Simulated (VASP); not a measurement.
Method: PBE GGA, VASP's PBE PAW potentials (set 64) (plane waves; VASP).

VASP input:

**KPOINTS**
```
Automatic mesh
0
G
8 8 1
```

### POSCAR
```
Pb(100) slab
1
    3.5561336455     0.0000000000     0.0000000000
    0.0000000000     3.5561336455    -0.0000000000
   -0.0000000000    -0.0000000000    30.3271887864
Pb
6
Direct
  0.0000000000   0.5000000000   0.2927140000
  0.5000000000   0.0000000000   0.3756280000
  0.0000000000   0.5000000000   0.4585430000
  0.5000000000   0.0000000000   0.5414570000
  0.0000000000   0.5000000000   0.6243720000
  0.5000000000   0.0000000000   0.7072860000
```

### INCAR
```
! general
SYSTEM  = Pb(100) slab
PREC    = Normal
ENCUT   = 400
LREAL   = .FALSE.
LASPH   = .TRUE.

! electronic loop
EDIFF   = 1E-5
NELM    = 100
NELMIN  = 4
ALGO    = Normal
LMAXMIX = 4

! smearing
ISMEAR  = 1
SIGMA   = 0.1

! functional
GGA     = PE

! ions
IBRION  = 2
NSW     = 50
ISIF    = 2
EDIFFG  = -0.03

! output
LWAVE   = .TRUE.
LCHARG  = .FALSE.

! other
LDIPOL  = .TRUE.
IDIPOL  = 3
DIPOL   = 0.5 0.5 0.5
```

POTCAR, in this order: Pb_d (PBE.64 set). Program: vasp_std.

Output

### OSZICAR
```
       N       E                     dE             d eps       ncg     rms          rms(c)
DAV:   1     0.925253089140E+03    0.92525E+03   -0.35009E+04  1604   0.137E+03
DAV:   2     0.727147353634E+02   -0.85254E+03   -0.84209E+03  1568   0.437E+02
DAV:   3    -0.164866559110E+02   -0.89201E+02   -0.88386E+02  1780   0.192E+02
DAV:   4    -0.207662365712E+02   -0.42796E+01   -0.42692E+01  1756   0.542E+01
DAV:   5    -0.209496033575E+02   -0.18337E+00   -0.18331E+00  2030   0.890E+00    0.134E+00
DAV:   6    -0.208983436256E+02    0.51260E-01   -0.13710E+00  2318   0.128E+01    0.108E+00
DAV:   7    -0.208052774881E+02    0.93066E-01   -0.67386E-01  2232   0.563E+00    0.621E-01
DAV:   8    -0.207889509582E+02    0.16327E-01   -0.16836E-01  1756   0.330E+00    0.287E-01
DAV:   9    -0.207878231178E+02    0.11278E-02   -0.14052E-02  1976   0.139E+00    0.176E-01
DAV:  10    -0.207862496364E+02    0.15735E-02   -0.60754E-03  1674   0.101E+00    0.651E-02
DAV:  11    -0.207859764899E+02    0.27315E-03   -0.96722E-04  2028   0.338E-01    0.427E-02
DAV:  12    -0.207859118190E+02    0.64671E-04   -0.53093E-04  1656   0.217E-01    0.327E-02
DAV:  13    -0.207858168653E+02    0.94954E-04   -0.28578E-04  1744   0.132E-01    0.150E-02
DAV:  14    -0.207859378363E+02   -0.12097E-03   -0.55270E-05  1452   0.667E-02    0.108E-02
DAV:  15    -0.207861063018E+02   -0.16847E-03   -0.59137E-05  1048   0.526E-02    0.487E-03
DAV:  16    -0.207861755747E+02   -0.69273E-04   -0.13356E-05  1118   0.345E-02    0.264E-03
DAV:  17    -0.207862313290E+02   -0.55754E-04   -0.79669E-06  1016   0.216E-02    0.216E-03
DAV:  18    -0.207862426635E+02   -0.11334E-04   -0.16985E-06  1066   0.156E-02    0.150E-03
DAV:  19    -0.207862510040E+02   -0.83405E-05   -0.17752E-06   988   0.144E-02
   1 F= -.20786251E+02 E0= -.20786001E+02  d E =-.207863E+02
       N       E                     dE             d eps       ncg     rms          rms(c)
DAV:   1    -0.207841309678E+02    0.21117E-02   -0.89469E+00  1668   0.120E+01    0.323E-01
DAV:   2    -0.208103775121E+02   -0.26247E-01   -0.28279E-01  2110   0.434E+00    0.160E-01
DAV:   3    -0.208099954246E+02    0.38209E-03   -0.32675E-03  2004   0.808E-01    0.103E-01
DAV:   4    -0.208098908043E+02    0.10462E-03   -0.53387E-04  1854   0.445E-01    0.788E-02
DAV:   5    -0.208098079320E+02    0.82872E-04   -0.45049E-04  1714   0.220E-01    0.473E-02
DAV:   6    -0.208097966293E+02    0.11303E-04   -0.12209E-04  1752   0.187E-01    0.279E-02
DAV:   7    -0.208097983199E+02   -0.16906E-05   -0.37398E-05  1374   0.877E-02
   2 F= -.20809798E+02 E0= -.20809126E+02  d E =-.235473E-01
       N       E                     dE             d eps       ncg     rms          rms(c)
DAV:   1    -0.205268677166E+02    0.28293E+00   -0.81122E+01  1638   0.384E+01    0.922E-01
DAV:   2    -0.208576649931E+02   -0.33080E+00   -0.34104E+00  2164   0.115E+01    0.396E-01
DAV:   3    -0.208570926352E+02    0.57236E-03   -0.38914E-02  2216   0.228E+00    0.272E-01
DAV:   4    -0.208567674089E+02    0.32523E-03   -0.60763E-03  1978   0.146E+00    0.220E-01
DAV:   5    -0.208564384386E+02    0.32897E-03   -0.31488E-03  1766   0.567E-01    0.132E-01
DAV:   6    -0.208565171993E+02   -0.78761E-04   -0.46291E-04  1822   0.258E-01    0.828E-02
DAV:   7    -0.208564923784E+02    0.24821E-04   -0.31504E-04  1752   0.416E-01    0.118E-02
DAV:   8    -0.208565087774E+02   -0.16399E-04   -0.17806E-04  1830   0.130E-01    0.104E-02
DAV:   9    -0.208565072961E+02    0.14812E-05   -0.16501E-05   850   0.553E-02
   3 F= -.20856507E+02 E0= -.20854930E+02  d E =-.702563E-01
       N       E                     dE             d eps       ncg     rms          rms(c)
DAV:   1    -0.199769915215E+02    0.87952E+00   -0.35168E+02  1940   0.920E+01    0.111E+00
DAV:   2    -0.207952411477E+02   -0.81825E+00   -0.83108E+00  2048   0.189E+01    0.438E-01
DAV:   3    -0.208033240594E+02   -0.80829E-02   -0.13141E-01  2318   0.341E+00    0.305E-01
DAV:   4    -0.208031936805E+02    0.13038E-03   -0.62894E-03  2158   0.761E-01    0.225E-01
DAV:   5    -0.208029821799E+02    0.21150E-03   -0.70240E-04  2030   0.606E-01    0.844E-02
DAV:   6    -0.208029324881E+02    0.49692E-04   -0.11482E-03  2146   0.488E-01    0.195E-02
DAV:   7    -0.208029491674E+02   -0.16679E-04   -0.33168E-04  2008   0.250E-01    0.171E-02
DAV:   8    -0.208029753839E+02   -0.26216E-04   -0.83417E-05  1578   0.151E-01    0.673E-03
DAV:   9    -0.208029815787E+02   -0.61947E-05   -0.67334E-06   976   0.565E-02
   4 F= -.20802982E+02 E0= -.20802292E+02  d E =-.167306E-01
       N       E                     dE             d eps       ncg     rms          rms(c)
DAV:   1    -0.202993310338E+02    0.50364E+00   -0.20735E+02  1906   0.654E+01    0.908E-01
DAV:   2    -0.208570980770E+02   -0.55777E+00   -0.56761E+00  2046   0.151E+01    0.384E-01
DAV:   3    -0.208642902231E+02   -0.71921E-02   -0.91111E-02  2292   0.301E+00    0.275E-01
DAV:   4    -0.208647159112E+02   -0.42569E-03   -0.87334E-03  2110   0.130E+00    0.213E-01
DAV:   5    -0.208645174640E+02    0.19845E-03   -0.25842E-03  1720   0.116E+00    0.117E-01
DAV:   6    -0.208646405205E+02   -0.12306E-03   -0.16109E-03  1912   0.449E-01    0.217E-02
DAV:   7    -0.208646461940E+02   -0.56734E-05   -0.23420E-04  1964   0.284E-01    0.108E-02
DAV:   8    -0.208646469922E+02   -0.79821E-06   -0.15848E-05   994   0.498E-02
   5 F= -.20864647E+02 E0= -.20863301E+02  d E =-.783960E-01
       N       E                     dE             d eps       ncg     rms          rms(c)
DAV:   1    -0.208540318695E+02    0.10614E-01   -0.45579E+00  1632   0.851E+00    0.213E-01
DAV:   2    -0.208654554883E+02   -0.11424E-01   -0.12306E-01  2166   0.296E+00    0.103E-01
DAV:   3    -0.208653349080E+02    0.12058E-03   -0.17016E-03  2060   0.633E-01    0.647E-02
DAV:   4    -0.208652735123E+02    0.61396E-04   -0.17600E-04  2090   0.194E-01    0.439E-02
DAV:   5    -0.208652581317E+02    0.15381E-04   -0.10406E-04  1702   0.105E-01    0.276E-02
DAV:   6    -0.208652522199E+02    0.59118E-05   -0.28391E-05  1100   0.131E-01
   6 F= -.20865252E+02 E0= -.20864006E+02  d E =-.790012E-01
       N       E                     dE             d eps       ncg     rms          rms(c)
DAV:   1    -0.208647296871E+02    0.52844E-03   -0.39504E-01  1652   0.248E+00    0.369E-02
DAV:   2    -0.208653856175E+02   -0.65593E-03   -0.67169E-03  2126   0.599E-01    0.139E-02
DAV:   3    -0.208653905787E+02   -0.49611E-05   -0.12522E-04  2234   0.132E-01    0.922E-03
DAV:   4    -0.208653892510E+02    0.13276E-05   -0.42265E-06   904   0.447E-02
   7 F= -.20865389E+02 E0= -.20864120E+02  d E =-.791382E-01
       N       E                     dE             d eps       ncg     rms          rms(c)
DAV:   1    -0.208652923937E+02    0.98185E-04   -0.34532E-01  1642   0.226E+00    0.334E-02
DAV:   2    -0.208658444626E+02   -0.55207E-03   -0.57111E-03  2110   0.513E-01    0.144E-02
DAV:   3    -0.208658497991E+02   -0.53365E-05   -0.85367E-05  1852   0.676E-02    0.103E-02
DAV:   4    -0.208658497766E+02    0.22435E-07   -0.65330E-06   892   0.308E-02
   8 F= -.20865850E+02 E0= -.20864713E+02  d E =-.460526E-03
       N       E                     dE             d eps       ncg     rms          rms(c)
DAV:   1    -0.208597139104E+02    0.61359E-02   -0.30932E+00  1642   0.679E+00    0.155E-01
DAV:   2    -0.208668315535E+02   -0.71176E-02   -0.76630E-02  2148   0.237E+00    0.854E-02
DAV:   3    -0.208668240715E+02    0.74821E-05   -0.12620E-03  2054   0.553E-01    0.552E-02
DAV:   4    -0.208667940932E+02    0.29978E-04   -0.14775E-04  1936   0.120E-01    0.381E-02
DAV:   5    -0.208667808248E+02    0.13268E-04   -0.46019E-05  1322   0.155E-01    0.244E-02
DAV:   6    -0.208667808324E+02   -0.75834E-08   -0.75720E-05  1644   0.861E-02
   9 F= -.20866781E+02 E0= -.20866033E+02  d E =-.139158E-02
```

**OUTCAR**
```
------------------------ aborting loop because EDIFF is reached ----------------------------------------
  FORCE on cell =-STRESS in cart. coord.  units (eV):
  Direction    XX          YY          ZZ          XY          YZ          ZX
  --------------------------------------------------------------------------------------
  Total       -0.3463693     -0.3463693     -0.1397303      0.0000000      0.0000000      0.0000000
  in kB       -1.4469772     -1.4469772     -0.5837312      0.0000000      0.0000000      0.0000000
  external PRESSURE =      -1.1592285 kB  Pullay stress =       0.0000000 kB
  volume of cell :      383.52
      direct lattice vectors                 reciprocal lattice vectors
     3.556133646  0.000000000  0.000000000     0.281204280  0.000000000  0.000000000
     0.000000000  3.556133646  0.000000000     0.000000000  0.281204280  0.000000000
     0.000000000  0.000000000 30.327188786     0.000000000  0.000000000  0.032973712
 POSITION                                       TOTAL-FORCE (eV/Angst)
 -----------------------------------------------------------------------------------
      0.00000      1.77807      8.97616         0.000000     -0.000000      0.000172
      1.77807      0.00000     11.28257        -0.000000     -0.000000      0.013957
      0.00000      1.77807     13.89080        -0.000000      0.000000     -0.014700
      1.77807      0.00000     16.43639         0.000000     -0.000000      0.014700
      0.00000      1.77807     19.04462         0.000000     -0.000000     -0.013957
      1.77807      0.00000     21.35103        -0.000000     -0.000000     -0.000172
 -----------------------------------------------------------------------------------
    total drift:                                0.000000      0.000000      0.000000
  FREE ENERGIE OF THE ION-ELECTRON SYSTEM (eV)
  ---------------------------------------------------
  free  energy   TOTEN  =       -20.8667808324 eV

  energy  without entropy=      -20.8645367007  energy(sigma->0) =      -20.86603279

 reached required accuracy - stopping structural energy minimisation
```
(Selected blocks of OUTCAR.)

### CONTCAR
```
Pb(100) slab
   1.00000000000000
     3.5561336455000001    0.0000000000000000    0.0000000000000000
     0.0000000000000000    3.5561336455000001    0.0000000000000000
     0.0000000000000000    0.0000000000000000   30.3271887864000007
  Pb
     6
Direct
     0.0000000000000000    0.5000000000000000    0.2959774037893740
     0.5000000000000000    0.0000000000000000    0.3720282679544416
     0.0000000000000000    0.5000000000000000    0.4580313213134523
     0.5000000000000000    0.0000000000000000    0.5419686786865477
     0.0000000000000000    0.5000000000000000    0.6279717320455582
     0.5000000000000000    0.0000000000000000    0.7040225962106258
```

The cell is a thin slab with vacuum, built from Pb (fcc): (100) face.
